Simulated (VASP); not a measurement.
OSZICAR of a VASP run on PbO (litharge):

OSZICAR:
```
       N       E                     dE             d eps       ncg     rms          rms(c)
DAV:   1     0.445045511509E+03    0.44505E+03   -0.19827E+04  2880   0.192E+03
DAV:   2     0.321952028731E+02   -0.41285E+03   -0.40547E+03  3032   0.487E+02
DAV:   3    -0.251603939791E+02   -0.57356E+02   -0.55754E+02  3968   0.191E+02
DAV:   4    -0.269166785019E+02   -0.17563E+01   -0.17555E+01  3080   0.386E+01
DAV:   5    -0.269778618658E+02   -0.61183E-01   -0.61177E-01  4104   0.698E+00    0.114E+01
RMM:   6    -0.230276700272E+02    0.39502E+01   -0.19486E+01  3357   0.219E+01    0.466E+00
RMM:   7    -0.228911969729E+02    0.13647E+00   -0.18891E+00  2953   0.112E+01    0.226E+00
RMM:   8    -0.228738382080E+02    0.17359E-01   -0.60685E-01  3271   0.547E+00    0.828E-01
RMM:   9    -0.228713855467E+02    0.24527E-02   -0.17987E-01  3445   0.302E+00    0.297E-01
RMM:  10    -0.228735402536E+02   -0.21547E-02   -0.43688E-02  3351   0.126E+00    0.177E-01
RMM:  11    -0.228739443312E+02   -0.40408E-03   -0.68692E-03  3428   0.763E-01    0.803E-02
RMM:  12    -0.228738704679E+02    0.73863E-04   -0.30511E-03  3489   0.456E-01    0.407E-02
RMM:  13    -0.228738755049E+02   -0.50370E-05   -0.66317E-04  3210   0.175E-01    0.917E-03
RMM:  14    -0.228738873748E+02   -0.11870E-04   -0.14375E-04  2700   0.826E-02    0.413E-03
RMM:  15    -0.228738894813E+02   -0.21065E-05   -0.34247E-05  1916   0.592E-02
   1 F= -.22873889E+02 E0= -.22873889E+02  d E =-.228739E+02
       N       E                     dE             d eps       ncg     rms          rms(c)
DAV:   1    -0.228739092780E+02   -0.21903E-04   -0.66327E-02  3368   0.143E+00    0.190E-02
RMM:   2    -0.228739679454E+02   -0.58667E-04   -0.69712E-04  2916   0.321E-01    0.115E-02
RMM:   3    -0.228740033999E+02   -0.35454E-04   -0.37545E-04  3151   0.177E-01    0.616E-03
RMM:   4    -0.228740055874E+02   -0.21875E-05   -0.30090E-05  1854   0.584E-02
   2 F= -.22874006E+02 E0= -.22874006E+02  d E =-.116106E-03
```

Q: Which electronic solver shows in the log?

A: It is blocked Davidson (ALGO = Normal, or the opening steps of other solvers) and then RMM-DIIS (ALGO = Fast or VeryFast). The INCAR had ALGO = Fast.

Q: Can the final energy be trusted as converged?

A: The run converged. It stopped with EDIFF = 1E-5, NELM = 100, NSW = 20 and EDIFFG = -0.03 after 2 ionic steps (PBEsol GGA, plane waves, VASP's PBE PAW potentials (set 64)). Without a dispersion term in the relaxation, distances and binding between the weakly bound layers, chains or molecules are unreliable, and so is what depends on them.

The compound is PbO in the litharge structure. This run relaxes the ions in a fixed cell. Symmetry was kept, so distortions that lower it aren't found.
